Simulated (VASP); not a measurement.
# Which magnetic order does Fe3PO7 (Grattarolaite) take?, part 2 of 4

Aim: compare collinear orders of Fe3PO7 (Grattarolaite). The start is a cell from a database of measured crystal structures.

VASP 6.6.1, plane waves and PAW; the level of theory is named at each step.

Still holding for the runs below: The magnetic state follows from one typed start and may not be the lowest.

So far: Set-up; Magnetic order, 11 atoms, start order ferro.

## (2) Magnetic order, 11 atoms, start order ferro (continued)

Level of this step: PBEsol, DFT+U (Fe d 4.5 eV), spin-polarised, from parallel moments; plane waves and PAW (Fe, P, O) (VASP).

Spin density in the ac plane of the conventional cell at fractional y = 0.000, with atoms of P and O within 0.2 Å of it.

Ten even steps from '0' (0.0 e/Å³) to '9' (2.1 e/Å³), each cell a mean:
```
0000000000000000000000
0000000000000000000000
0000000000000000000000
0000000000000000000000
0000000000000000000000
0000000000000000000000
0000000000000000000000
0000000000000000000000
0000000000000000000000
0000000000000000000000
0000000000000000000000
0000000000000000000000
0000000000000000000000
1000000000000000000001
0000000000000000000000
0000000001462000000000
0000000002794000000000
0000000001342000000000
```
Columns run along a (8.0 Å), rows up along c (6.9 Å), edges of the conventional cell, whose origin can differ from the input's. Atoms in or near the plane, at fractional coordinates: P at (0.00, 0.00), O at (0.00, 0.23).

Valence density in the ac plane of the conventional cell at fractional y = 0.000, with atoms of P and O within 0.2 Å of it. It is the smooth field of the valence electrons, not physical close to the nuclei.

Ten steps, logarithmic in the rise over the least value, from '_' (-0.1 e/Å³) to '@' (7.2 e/Å³), each cell a mean:
```
::++****++==::::--==++++==--::::--==++****==
==++++++++--::::--==****++--::::--==++++++==
--========--::::--++**##**==::::----======--
::::------::::::--==++**++--::::::::----::::
::::::::::::::::::--====----::::::::::::::::
::::::::::::::::::::::::::::::::::::::::::::
::::::------::::::::::::::::::::------::::::
::::--======--::::::::::::::::::--====--::::
::::--==++==--::::::::::::::::--==++++==--::
::----==++==--::::::::::::::::--==++++==--::
------======--::::::::::::::::----====------
++==--------::::::--------::::::--------==++
%%##==----::::::::--======--::::::::--==**%%
@@%%++--::::::::----======--::::::::::==##@@
@@##++--::::::::----==++==--::::::::::==**%%
##**==--::::::::--==**##++--::::::::::--++**
++++==----::::::--++####**--::::::----====++
__==++++==--::::--==****++--::::----==++++--
```
Columns run along a (8.0 Å), rows up along c (6.9 Å), edges of the conventional cell, whose origin can differ from the input's. Atoms in or near the plane, at fractional coordinates: P at (0.00, 0.00), O at (0.00, 0.23).

The largest moment at the end is 4.37 μB, and the moments of the cell sum to 15.00 μB.

## (3) Magnetic order, 22 atoms, start order antiferro q=(1/2,1/2,1/2)

This step: PBEsol, DFT+U (Fe d 4.5 eV), spin-polarised, from moments of both signs; plane waves and PAW (Fe, P, O) (VASP 6.6.1).

System of this step: Fe3PO7 (Grattarolaite). It takes space group R3m (No. 160, trigonal). Conventional cell: a = 8.006 Å, b = 8.006 Å, c = 6.863 Å, α = 90.00°, β = 90.00°, γ = 120.00°. Fe has 5 O at 1.89 to 2.19 Å nearest. Nearest to P lie 4 O at 1.50 to 1.57 Å. Nearest to O lie 1 P at 1.57 Å and 3 Fe at 2.19 Å. Nearest to O lie 3 Fe at 1.89 to 1.92 Å. Nearest to O lie 1 P at 1.50 Å and 1 Fe at 1.92 Å. Farther neighbours and most contacts between anions are not listed.

Input file INCAR:

```
SYSTEM = Fe3PO7
PREC = Normal
ENCUT = 480
EDIFF = 1E-06
NELM = 150
ISMEAR = -1
SIGMA = 0.05
LREAL = Auto
ALGO = Normal
GGA = PS
NBANDS = 97
ISPIN = 2
MAGMOM = 4 -4 4 -4 -4 4 0 0 0 0 0 0 0 0 0 0 0 0 0 0 0 0
LDAU = .TRUE.
LDAUTYPE = 2
LDAUL = 2 -1 -1
LDAUU = 4.5 0 0
LDAUJ = 0 0 0
LDAUPRINT = 1
LASPH = .TRUE.
LMAXMIX = 4
LORBIT = 11
LWAVE = .FALSE.
LCHARG = .TRUE.
KPAR = 4
AMIX = 0.2
BMIX = 1E-04
AMIX_MAG = 0.8
BMIX_MAG = 1E-04
```

Input file POSCAR:

```
Fe3PO7
1.0
    8.0060000000      4.6222662552      4.5753333334
    0.0000000000      4.6222662552      4.5753333334
    4.0030000000     -2.3111331275      4.5753333334
Fe P O
6 2 14
Direct
    0.9257500000      0.1485000000      0.5395000000
    0.4257500000      0.1485000000      0.5395000000
    0.9257500000      0.5395000000      0.1485000000
    0.4257500000      0.5395000000      0.1485000000
    0.5347500000      0.5395000000      0.5395000000
    0.0347500000      0.5395000000      0.5395000000
    0.0000000000      0.0000000000      0.0000000000
    0.5000000000      0.0000000000      0.0000000000
    0.8855500000      0.2289000000      0.2289000000
    0.3855500000      0.2289000000      0.2289000000
    0.6166000000      0.7668000000      0.3895000000
    0.1166000000      0.7668000000      0.3895000000
    0.6166000000      0.3895000000      0.7668000000
    0.1166000000      0.3895000000      0.7668000000
    0.9939000000      0.3895000000      0.3895000000
    0.4939000000      0.3895000000      0.3895000000
    0.9280000000      0.1440000000      0.8330000000
    0.4280000000      0.1440000000      0.8330000000
    0.9280000000      0.8330000000      0.1440000000
    0.4280000000      0.8330000000      0.1440000000
    0.2390000000      0.8330000000      0.8330000000
    0.7390000000      0.8330000000      0.8330000000
```

Input file KPOINTS:

```
Automatic mesh
0
Gamma
3 6 6
0 0 0
```

PAW data sets: Fe, P and O (PBE family, release 64).

Launch:

```sh
> mpirun -np 4 vasp_std
```

Output:

```text
[banner, memory and clock lines left out]
running    4 mpi-ranks, on    1 nodes
 distrk:  each k-point on    1 cores,    4 groups
 distr:  one band on    1 cores,    1 groups

 POSCAR found type information on POSCAR FeP O
 POSCAR found :  3 types and      22 ions
 [... a notice as in an earlier step ...]

 LDA part: xc-table for (Slater+PW92), standard interpolation
 POSCAR, INCAR and KPOINTS ok, starting setup
 FFT: planning ... GRIDC
 FFT: planning ... GRID_SOFT
 FFT: planning ... GRID
 WAVECAR not read
 entering main loop
       N       E                     dE             d eps       ncg     rms          rms(c)
DAV:   1     0.181964066634E+04    0.18196E+04   -0.59790E+04 13192   0.149E+03
DAV:   2     0.163884373194E+03   -0.16558E+04   -0.14835E+04 13900   0.432E+02
DAV:   3    -0.176167703139E+03   -0.34005E+03   -0.32273E+03 15168   0.222E+02
DAV:   4    -0.201680013290E+03   -0.25512E+02   -0.25212E+02 16504   0.690E+01
DAV:   5    -0.202890391328E+03   -0.12104E+01   -0.12078E+01 20096   0.140E+01    0.715E+01
DAV:   6    -0.165738795053E+03    0.37152E+02   -0.74129E+01 22520   0.730E+01    0.690E+01
DAV:   7    -0.160598463447E+03    0.51403E+01   -0.36891E+01 23096   0.645E+01    0.640E+01
DAV:   8    -0.164152591361E+03   -0.35541E+01   -0.18349E+01 19648   0.624E+01    0.397E+01
DAV:   9    -0.164251107270E+03   -0.98516E-01   -0.35974E+01 17672   0.138E+02    0.615E+01
DAV:  10    -0.160783497468E+03    0.34676E+01   -0.22731E+01 16400   0.750E+01    0.718E+00
DAV:  11    -0.160959660775E+03   -0.17616E+00   -0.30392E+00 17952   0.107E+01    0.461E+00
DAV:  12    -0.160832185232E+03    0.12748E+00   -0.28584E-01 21856   0.664E+00    0.272E+00
DAV:  13    -0.160793477664E+03    0.38708E-01   -0.18177E-01 22928   0.458E+00    0.129E+00
DAV:  14    -0.160791833939E+03    0.16437E-02   -0.62121E-02 20096   0.147E+00    0.784E-01
DAV:  15    -0.160791803652E+03    0.30287E-04   -0.24932E-02 16376   0.323E+00    0.593E-01
DAV:  16    -0.160790286673E+03    0.15170E-02   -0.13031E-02 16328   0.214E+00    0.313E-01
DAV:  17    -0.160790572887E+03   -0.28621E-03   -0.21507E-03 16056   0.218E-01    0.151E-01
DAV:  18    -0.160790567049E+03    0.58374E-05   -0.28456E-04 24280   0.197E-01    0.967E-02
DAV:  19    -0.160790665239E+03   -0.98190E-04   -0.32677E-04 22920   0.136E-01    0.474E-02
DAV:  20    -0.160790665049E+03    0.19032E-06   -0.98287E-05 19864   0.788E-02    0.358E-02
DAV:  21    -0.160790666661E+03   -0.16121E-05   -0.27187E-05 18784   0.263E-02    0.158E-02
DAV:  22    -0.160790667529E+03   -0.86747E-06   -0.27165E-06 11736   0.132E-02
   1 F= -.16079067E+03 E0= -.16079067E+03  d E =-.231893E-09  mag=     0.0000
```

Wall time 12 min (4 MPI ranks of AMD EPYC 9R14 (Zen 4), shared host); peak memory 3.6 GiB.

Parts of OUTCAR (step 3):

```text
  LATTYP: Found a trigonal (rhomboedric) cell.
 ALAT       =     6.5037697104
 COS(alpha) =     0.2423460954

The static configuration has the point symmetry C_3v.

 Found     34 irreducible k-points:

   k-points           NKPTS =     34   k-points in BZ     NKDIM =     34   number of bands    NBANDS=     97

   dimension x,y,z NGX =    56 NGY =   36 NGZ =   36
   dimension x,y,z NGXF=   112 NGYF=   72 NGZF=   72

   ENCUT  =  480.0 eV  35.28 Ry    5.94 a.u.  18.43 11.62 11.62*2*pi/ulx,y,z

   NELECT =     142.0000    total number of electrons

atom =   1  type =  1  l = 2

 onsite density matrix

spin component  1

  1.0017  0.0009 -0.0094 -0.0195  0.0010
  0.0009  1.0081  0.0007 -0.0237 -0.0202
 -0.0094  0.0007  0.9958 -0.0020  0.0070
 -0.0195 -0.0237 -0.0020  1.0351  0.0004
  0.0010 -0.0202  0.0070  0.0004  1.0039

spin component  2

  0.1546 -0.0256 -0.0400 -0.0380  0.0073
 -0.0256  0.1629  0.0139 -0.0474 -0.0585
 -0.0400  0.0139  0.1374 -0.0164  0.0125
 -0.0380 -0.0474 -0.0164  0.2104 -0.0204
  0.0073 -0.0585  0.0125 -0.0204  0.1600

 occupancies and eigenvectors

  o =  0.0735  v =  0.0000  0.0000  0.0000  0.0000  0.0000 -0.4270 -0.6300 -0.1474 -0.4236 -0.4686      0.0000  0.0000  0.0000  0.0000  0.0000  0.0000  0.0000  0.0000  0.0000  0.0000
  o =  0.0963  v =  0.0000  0.0000  0.0000  0.0000  0.0000  0.4898 -0.2573  0.7220  0.0871 -0.4063      0.0000  0.0000  0.0000  0.0000  0.0000  0.0000  0.0000  0.0000  0.0000  0.0000
  o =  0.1824  v =  0.0000  0.0000  0.0000  0.0000  0.0000 -0.5417 -0.0855  0.6440 -0.1247  0.5187      0.0000  0.0000  0.0000  0.0000  0.0000  0.0000  0.0000  0.0000  0.0000  0.0000
  o =  0.2264  v =  0.0000  0.0000  0.0000  0.0000  0.0000 -0.5222  0.4764  0.1572  0.3913 -0.5680      0.0000  0.0000  0.0000  0.0000  0.0000  0.0000  0.0000  0.0000  0.0000  0.0000
  o =  0.2468  v =  0.0000  0.0000  0.0000  0.0000  0.0000  0.1081  0.5501  0.1327 -0.8027 -0.1543      0.0000  0.0000  0.0000  0.0000  0.0000  0.0000  0.0000  0.0000  0.0000  0.0000
  o =  0.9791  v =  0.2139  0.6920 -0.1063  0.3594  0.5787  0.0000  0.0000  0.0000  0.0000  0.0000      0.0000  0.0000  0.0000  0.0000  0.0000  0.0000  0.0000  0.0000  0.0000  0.0000
  o =  0.9832  v =  0.6383 -0.0064  0.6698  0.2659 -0.2704  0.0000  0.0000  0.0000  0.0000  0.0000      0.0000  0.0000  0.0000  0.0000  0.0000  0.0000  0.0000  0.0000  0.0000  0.0000
  o =  1.0063  v =  0.5827 -0.1912 -0.7287  0.1897 -0.2386  0.0000  0.0000  0.0000  0.0000  0.0000      0.0000  0.0000  0.0000  0.0000  0.0000  0.0000  0.0000  0.0000  0.0000  0.0000
  o =  1.0195  v =  0.3453 -0.5055  0.0879 -0.3439  0.7066  0.0000  0.0000  0.0000  0.0000  0.0000      0.0000  0.0000  0.0000  0.0000  0.0000  0.0000  0.0000  0.0000  0.0000  0.0000
  o =  1.0565  v = -0.2966 -0.4786  0.0356  0.8037  0.1893  0.0000  0.0000  0.0000  0.0000  0.0000      0.0000  0.0000  0.0000  0.0000  0.0000  0.0000  0.0000  0.0000  0.0000  0.0000

atom =   2  type =  1  l = 2

 onsite density matrix

spin component  1

spin component  2

 occupancies and eigenvectors

  o =  0.0735  v = -0.4270 -0.6300 -0.1474 -0.4236 -0.4686  0.0000  0.0000  0.0000  0.0000  0.0000      0.0000  0.0000  0.0000  0.0000  0.0000  0.0000  0.0000  0.0000  0.0000  0.0000
  o =  0.0963  v =  0.4898 -0.2573  0.7220  0.0871 -0.4063  0.0000  0.0000  0.0000  0.0000  0.0000      0.0000  0.0000  0.0000  0.0000  0.0000  0.0000  0.0000  0.0000  0.0000  0.0000
  o =  0.1824  v = -0.5417 -0.0855  0.6440 -0.1247  0.5187  0.0000  0.0000  0.0000  0.0000  0.0000      0.0000  0.0000  0.0000  0.0000  0.0000  0.0000  0.0000  0.0000  0.0000  0.0000
  o =  0.2264  v = -0.5222  0.4764  0.1572  0.3913 -0.5680  0.0000  0.0000  0.0000  0.0000  0.0000      0.0000  0.0000  0.0000  0.0000  0.0000  0.0000  0.0000  0.0000  0.0000  0.0000
  o =  0.2468  v =  0.1081  0.5501  0.1327 -0.8027 -0.1543  0.0000  0.0000  0.0000  0.0000  0.0000      0.0000  0.0000  0.0000  0.0000  0.0000  0.0000  0.0000  0.0000  0.0000  0.0000
  o =  0.9791  v =  0.0000  0.0000  0.0000  0.0000  0.0000  0.2139  0.6920 -0.1063  0.3594  0.5787      0.0000  0.0000  0.0000  0.0000  0.0000  0.0000  0.0000  0.0000  0.0000  0.0000
  o =  0.9832  v =  0.0000  0.0000  0.0000  0.0000  0.0000  0.6383 -0.0064  0.6698  0.2659 -0.2704      0.0000  0.0000  0.0000  0.0000  0.0000  0.0000  0.0000  0.0000  0.0000  0.0000
  o =  1.0063  v =  0.0000  0.0000  0.0000  0.0000  0.0000  0.5827 -0.1912 -0.7287  0.1897 -0.2386      0.0000  0.0000  0.0000  0.0000  0.0000  0.0000  0.0000  0.0000  0.0000  0.0000
  o =  1.0195  v =  0.0000  0.0000  0.0000  0.0000  0.0000  0.3453 -0.5055  0.0879 -0.3439  0.7066      0.0000  0.0000  0.0000  0.0000  0.0000  0.0000  0.0000  0.0000  0.0000  0.0000
  o =  1.0565  v =  0.0000  0.0000  0.0000  0.0000  0.0000 -0.2966 -0.4786  0.0356  0.8037  0.1893      0.0000  0.0000  0.0000  0.0000  0.0000  0.0000  0.0000  0.0000  0.0000  0.0000

atom =   3  type =  1  l = 2

 onsite density matrix

spin component  1

  1.0042  0.0004  0.0014 -0.0195 -0.0005
  0.0004  1.0489 -0.0021 -0.0002 -0.0203
  0.0014 -0.0021  0.9958 -0.0004 -0.0116
 -0.0195 -0.0002 -0.0004  0.9943  0.0008
 -0.0005 -0.0203 -0.0116  0.0008  1.0013

spin component  2

  0.1650  0.0000 -0.0092 -0.0733  0.0013
  0.0000  0.2396 -0.0211 -0.0031 -0.0232
 -0.0092 -0.0211  0.1374  0.0038 -0.0409
 -0.0733 -0.0031  0.0038  0.1338 -0.0052
[...]
72       4.2379      0.00000
     73       4.2787      0.00000
     74       4.2799      0.00000
     75       4.4085      0.00000
     76       4.4595      0.00000
    ...

 k-point     3 :       0.3333    0.3333    0.0000
  band No.  band energies     occupation
    ...
     67       1.3318      1.00000
     68       1.3798      1.00000
     69       1.4461      1.00000
     70       1.5488      1.00000
     71       1.6582      1.00000
     72       4.2059      0.00000
     73       4.2937      0.00000
     74       4.3695      0.00000
     75       4.4571      0.00000
     76       4.5539      0.00000
    ...

 k-point     4 :       0.0000    0.1667    0.0000
  band No.  band energies     occupation
    ...
     67       1.3120      1.00000
     68       1.4029      1.00000
     69       1.4905      1.00000
     70       1.5647      1.00000
     71       1.7255      1.00000
     72       4.2071      0.00000
     73       4.2707      0.00000
     74       4.3223      0.00000
     75       4.4733      0.00000
     76       4.5061      0.00000
    ...

  Total        3.3602294      4.1605916      1.2634758     -0.6931340      0.5467751      0.9470530
  in kB       21.1980037     26.2470879      7.9706356     -4.3726351      3.4493302      5.9744828
  external PRESSURE =      18.4719091 kB  Pullay stress =       0.0000000 kB

  energy-cutoff  :      480.00
  volume of cell :      253.97
      direct lattice vectors                 reciprocal lattice vectors
     8.006000000  4.622266255  4.575333333     0.124906320  0.072114698 -0.072854437
     0.000000000  4.622266255  4.575333333    -0.124906320  0.072114698  0.145708874
     4.003000000 -2.311133128  4.575333333     0.000000000 -0.144229395  0.145708874

 POSITION                                       TOTAL-FORCE (eV/Angst)
 -----------------------------------------------------------------------------------
      9.57117      3.71861      7.38344        -0.232648     -0.207789      0.250117
      5.56817      1.40748      5.09578        -0.232648     -0.207789      0.250117
      8.00600      6.42957      7.38344        -0.296275     -0.097585      0.250117
      4.00300      4.11844      5.09578        -0.296275     -0.097585      0.250117
      6.44083      3.71861      7.38344        -0.045232     -0.026115      0.335571
      2.43783      1.40748      5.09578        -0.045232     -0.026115      0.335571
      0.00000      0.00000      0.00000        -0.031162     -0.017992      0.390745
      4.00300      2.31113      2.28767        -0.031162     -0.017992      0.390745
      8.00600      4.62227      6.14627         0.000886      0.000512      0.816207
      4.00300      2.31113      3.85861         0.000886      0.000512      0.816207
      6.49567      5.49426      8.11161         0.251101      0.135225     -0.203293
      2.49267      3.18312      5.82394         0.251101      0.135225     -0.203293
      8.00600      2.87829      8.11161         0.242659      0.149848     -0.203293
      4.00300      0.56715      5.82394         0.242659      0.149848     -0.203293
      9.51633      5.49426      8.11161         0.031894      0.018414     -0.080638
      5.51333      3.18312      5.82394         0.031894      0.018414     -0.080638
     10.76407      3.02990      8.71601        -1.341890      0.791473     -0.506147
      6.76107      0.71876      6.42834        -1.341890      0.791473     -0.506147
      8.00600      7.80701      8.71601         0.014491     -1.557848     -0.506147
      4.00300      5.49587      6.42834         0.014491     -1.557848     -0.506147
      5.24793      3.02990      8.71601         1.406176      0.811856     -0.543237
      9.25093      5.34103     11.00368         1.406176      0.811856     -0.543237
 -----------------------------------------------------------------------------------
    total drift:                               -0.018826     -0.010864     -0.034585

  FREE ENERGIE OF THE ION-ELECTRON SYSTEM (eV)
  ---------------------------------------------------
  free  energy   TOTEN  =      -160.7906675287 eV

  energy  without entropy=     -160.7906675285  energy(sigma->0) =     -160.79066753

 total charge
# of ion       s       p       d       tot
------------------------------------------
    1        0.398   0.572   5.842   6.811
    2        0.398   0.572   5.842   6.811
    3        0.398   0.572   5.842   6.811
    4        0.398   0.572   5.842   6.811
    5        0.400   0.574   5.830   6.804
    6        0.400   0.574   5.830   6.804
    7        0.917   1.569   0.000   2.486
    8        0.917   1.569   0.000   2.486
    9        1.563   3.587   0.000   5.150
   10        1.563   3.587   0.000   5.150
   11        1.560   3.475   0.000   5.035
   12        1.560   3.475   0.000   5.035
   13        1.560   3.475   0.000   5.035
   14        1.560   3.475   0.000   5.035
   15        1.556   3.489   0.000   5.045
   16        1.556   3.489   0.000   5.045
   17        1.563   3.628   0.000   5.191
   18        1.563   3.628   0.000   5.191
   19        1.563   3.628   0.000   5.191
   20        1.563   3.628   0.000   5.191
   21        1.563   3.628   0.000   5.191
   22        1.563   3.628   0.000   5.191
--------------------------------------------------
tot         26.076  56.392  35.027 117.495

 magnetization (x)
# of ion       s       p       d       tot
------------------------------------------
    1        0.020   0.051   4.213   4.284
    2       -0.020  -0.051  -4.213  -4.284
    3        0.020   0.051   4.213   4.284
    4       -0.020  -0.051  -4.213  -4.284
    5       -0.024  -0.057  -4.243  -4.324
    6        0.024   0.057   4.243   4.324
    7        0.003   0.006   0.000   0.009
    8       -0.003  -0.006   0.000  -0.009
    9        0.004   0.036   0.000   0.040
   10       -0.004  -0.036   0.000  -0.040
   11       -0.004  -0.095   0.000  -0.100
   12        0.004   0.095   0.000   0.100
   13       -0.004  -0.095   0.000  -0.100
   14        0.004   0.095   0.000   0.100
   15        0.015   0.317   0.000   0.332
   16       -0.015  -0.317   0.000  -0.332
   17        0.009   0.081   0.000   0.090
   18       -0.009  -0.081   0.000  -0.090
   19        0.009   0.081   0.000   0.090
   20       -0.009  -0.081   0.000  -0.090
   21       -0.009  -0.077   0.000  -0.085
   22        0.009   0.077   0.000   0.085
--------------------------------------------------
tot          0.000   0.000   0.000   0.000

[... 1 part as in an earlier step ...]

[... 6 further parts left out ...]
[key lines of the parts left out:]
E-fermi :   2.9787
```

Numbers from this step:

| Item | Value |
| --- | --- |
| electronic cycles | 22 |
| electrons | 142 |
| free energy (TOTEN) | -160.7907 eV |
| Fermi energy | 2.979 eV |
| gap on the k-mesh | 2.188 eV |
| least direct gap on the k-mesh | 2.188 eV |

Spin moment in the PAW sphere by atom:

```tsv
atom	spin moment in the PAW sphere (μB)
Fe1	4.28
Fe2	-4.28
Fe3	4.28
Fe4	-4.28
Fe5	-4.32
Fe6	4.32
P7	0.01
P8	-0.01
O9	0.04
O10	-0.04
O11	-0.10
O12	0.10
O13	-0.10
O14	0.10
O15	0.33
O16	-0.33
O17	0.09
O18	-0.09
O19	0.09
O20	-0.09
O21	-0.09
O22	0.09
```

Force by atom:

```tsv
atom	x (eV/Å)	y (eV/Å)	z (eV/Å)	size
Fe1	-0.23	-0.21	0.25	0.40
Fe2	-0.23	-0.21	0.25	0.40
Fe3	-0.30	-0.10	0.25	0.40
Fe4	-0.30	-0.10	0.25	0.40
Fe5	-0.05	-0.03	0.34	0.34
Fe6	-0.05	-0.03	0.34	0.34
P7	-0.03	-0.02	0.39	0.39
P8	-0.03	-0.02	0.39	0.39
O9	0.00	0.00	0.82	0.82
O10	0.00	0.00	0.82	0.82
O11	0.25	0.14	-0.20	0.35
O12	0.25	0.14	-0.20	0.35
O13	0.24	0.15	-0.20	0.35
O14	0.24	0.15	-0.20	0.35
O15	0.03	0.02	-0.08	0.09
O16	0.03	0.02	-0.08	0.09
O17	-1.34	0.79	-0.51	1.64
O18	-1.34	0.79	-0.51	1.64
O19	0.01	-1.56	-0.51	1.64
O20	0.01	-1.56	-0.51	1.64
O21	1.41	0.81	-0.54	1.71
O22	1.41	0.81	-0.54	1.71
```

(Continued in part 3 of 4.)

[Lines on the potential files, build, host, timing and source positions are cut from VASP's logs without a mark.]

[Logs are printed without paths, hosts, clocks, repeated set-up lines and the standing remarks that a program may print on its own settings, such as how far it seeks lower states.]

[Hosts, paths, dates, database ids (printed as entryN), source tags and the programs' standing remarks are cut or masked in the printed files.]

[Runs that stopped without an error message from VASP are left out.]

[In band tables of VASP the shares of atoms and orbitals are scaled to a sum of 1 inside the atoms' spheres.]
